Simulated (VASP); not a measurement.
Computed with PBE GGA, VASP's PBE PAW potentials (set 64) (plane waves; VASP).

The input files of a VASP run:

KPOINTS:
```
Automatic
0
gamma
 5 5 3
0 0 0
```

**INCAR**
```
LWAVE=.False.
ENCUT=400   ! plane-wave cut-off (eV)
ALGO=Normal
ISMEAR=0   ! Gaussian
PREC=Accurate
LCHARG=.True.
EDIFF=1E-6
SYSTEM=Ba(CdP)2
GGA=PE
LMAXMIX=4   ! l cut-off of mixed one-centre charges
NELM=100
LASPH=.True.   ! aspherical one-centre terms
LREAL=.False.   ! projection in real space or not
SIGMA=0.05   ! width (eV)
```

POSCAR:
```
Ba(CdP)2
1
    4.4501914502     0.0000000000     0.0000000000
   -2.2250957251     3.8539789266    -0.0000000000
   -0.0000000000     0.0000000000     7.6020381558
Ba Cd P
1 2 2
Direct
  0.0000000000   0.0000000000   0.0000000000
  0.6666670000   0.3333330000   0.3694553142
  0.3333330000   0.6666670000   0.6305446858
  0.6666670000   0.3333330000   0.7344016212
  0.3333330000   0.6666670000   0.2655983788
```

POTCAR, in this order: Ba_sv Cd P (PBE.64 set). Program: vasp_std.

Question: What will the output report for the number of irreducible k-points (NKPTS), largest plane-wave count, number of space-group operations, FFT grid (NGX, NGY, NGZ)?

Answer: 
```json
{
  "number of irreducible k-points (NKPTS)": "12",
  "largest_plane_wave_count": "2395",
  "number_of_space_group_operations": "12",
  "FFT grid (NGX, NGY, NGZ)": "30 × 30 × 50"
}
```

The structure comes from a computed database's BaCd2P2 entry (P-3m1); how it stands against other phases isn't given here. It was relaxed first.
